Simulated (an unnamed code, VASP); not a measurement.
**CuF in VASP and in the unnamed code**

INCAR

```
  PREC = Accurate
  ENCUT = 520
  EDIFF = 1E-6
  ISMEAR = -1
  SIGMA = 0.02
  LREAL = False
  LASPH = True
  NELM = 80
  ALGO = Normal
  ISIF = 2
  LWAVE = False
  LCHARG = False
  GGA = PE
  NBANDS = 26
```

The input KPOINTS:

```
Automatic mesh
0
Gamma
  6 6 4
```

File POSCAR:

```
CuF
1.0
    3.5086571495      0.0000000000      0.0000000000
   -1.7543285748      3.0385862246      0.0000000000
    0.0000000000      0.0000000000      5.0825198930
Cu F
2 2
Direct
    0.3333333333      0.6666666667      0.2500000000
    0.6666666667      0.3333333333      0.7500000000
    0.6666666667      0.3333333333      0.2500000000
    0.3333333333      0.6666666667      0.7500000000
```

Input for the unnamed code:

```yaml
crystal:
  lattice:
    - [3.5086571495, 0.0, 0.0]
    - [-1.7543285748, 3.0385862246, 0.0]
    - [0.0, 0.0, 5.082519893]
  atoms:
    - { symbol: Cu, position: [0.3333333333, 0.6666666667, 0.25] }
    - { symbol: Cu, position: [0.6666666667, 0.3333333333, 0.75] }
    - { symbol: F, position: [0.6666666667, 0.3333333333, 0.25] }
    - { symbol: F, position: [0.3333333333, 0.6666666667, 0.75] }
kpoints:
  mp_grid: { grid: [6, 6, 4] }
hamiltonian:
  xc: pbe
scf:
  occupations: { method: fermi_dirac, width: 0.02 }
  n_extra_bands: 5
output:
  forces: true
  stress: true
  eigenvalues: true
```

The cell was built by a generator and needn't be a form met in nature.

Alike in both runs: task single point; functional PBE; k mesh 6 × 6 × 4; occupations fermi-dirac, width 0.02 eV; no spin polarisation.

|  | VASP | unnamed code |
| --- | --- | --- |
| version | VASP 6.6.1 | unnamed code |
| potentials or method | VASP PAW PBE potentials, release 64 (Cu, F) | plane waves, PAW |
| plane-wave cutoff (eV) | 520 | 420 |
| valence electrons in the cell | 36 | 52 |

|  | VASP | unnamed code | unnamed code less VASP |
| --- | --- | --- | --- |
| pressure (GPa) | 4.8 | 4.4 | -0.34 |
| largest component of the traceless stress (GPa) | 0.97 | 0.58 | -0.388 |

With one functional, cell and mesh, what is left measures potentials, basis and numerics. The two sets of potentials don't hold the same shells in valence.

Caveats: the run has no spin polarisation; semilocal functionals often make such compounds metallic where correlation or magnetic order opens a gap, which also shifts bond lengths.

Time and hardware:

- unnamed code: 1.2 s of wall time on 4 threads (processor not recorded), started by `dft run input.yaml --threads 4 --pin off --max-ram 3686MiB --backend cpu --events-out ev --progress --plain --runs-dir out`.

Each time is that of a single run on a shared host, so it is rough. A time includes anything else that the run computed. The unnamed code was a development build. These times show the scale of the cost.
